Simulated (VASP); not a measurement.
Calculation: PBE GGA, VASP's PBE PAW potentials (set 64) (plane waves; VASP 6.6.1).

Input for VASP

### INCAR
```
LORBIT=10
LREAL=.FALSE.
NELM=100
LCHARG=.FALSE.
GGA=PE
SYSTEM=NiO
PREC=Accurate
LWAVE=.FALSE.
EDIFF=1E-7   # SCF stop (eV)
ISIF=2   # forces and stress, cell fixed
ENCUT=600   # plane-wave cut-off (eV)
LMAXMIX=4
MAGMOM=1.4 -1.4 0.0 0.0
ALGO=Normal   # blocked Davidson
LASPH=.TRUE.   # aspherical one-centre terms
ISMEAR=0   # Gaussian
ISPIN=2
SIGMA=0.05   # width (eV)
```

File KPOINTS:
```
Automatic mesh
0
Gamma
8 8 8
0 0 0
```

File POSCAR:
```
NiO
1
    4.1866556993     2.0890034147     2.0890034147
    2.0890034147     4.1866556993     2.0890034147
    2.0890034147     2.0890034147     4.1866556993
Ni O
2 2
Direct
  0.0000000000   0.0000000000   0.0000000000
  0.5000000000   0.5000000000   0.5000000000
  0.2500000000   0.2500000000   0.2500000000
  0.7500000000   0.7500000000   0.7500000000
```

POTCAR, in this order: Ni O (PBE.64 set). Program: vasp_std.

Question: Estimate the energy per atom (σ→0), cell moment.

Answer: 
```json
{
 "energy per atom (σ→0)": "-5.873 eV/atom",
 "cell_moment": "0.00 μB"
}
```

OSZICAR:
```
...
DAV:  12    -0.234908343020E+02   -0.49200E-03   -0.47069E-03  5668   0.622E-01    0.116E-01
DAV:  13    -0.234907472297E+02    0.87072E-04   -0.30180E-04  7612   0.185E-01    0.569E-02
DAV:  14    -0.234907604983E+02   -0.13269E-04   -0.20617E-04  7808   0.225E-01    0.384E-02
DAV:  15    -0.234907548563E+02    0.56420E-05   -0.36032E-05  7724   0.869E-02    0.117E-02
DAV:  16    -0.234907553239E+02   -0.46763E-06   -0.55929E-06  7220   0.346E-02    0.437E-03
DAV:  17    -0.234907551416E+02    0.18237E-06   -0.37443E-07  4564   0.122E-02    0.995E-04
DAV:  18    -0.234907551475E+02   -0.59490E-08   -0.36858E-07  3692   0.550E-03
   1 F= -.23490755E+02 E0= -.23490755E+02  d E =-.669222E-14  mag=     0.0000
```

The compound is NiO in the rock salt, AFM-II order structure. It was relaxed first.
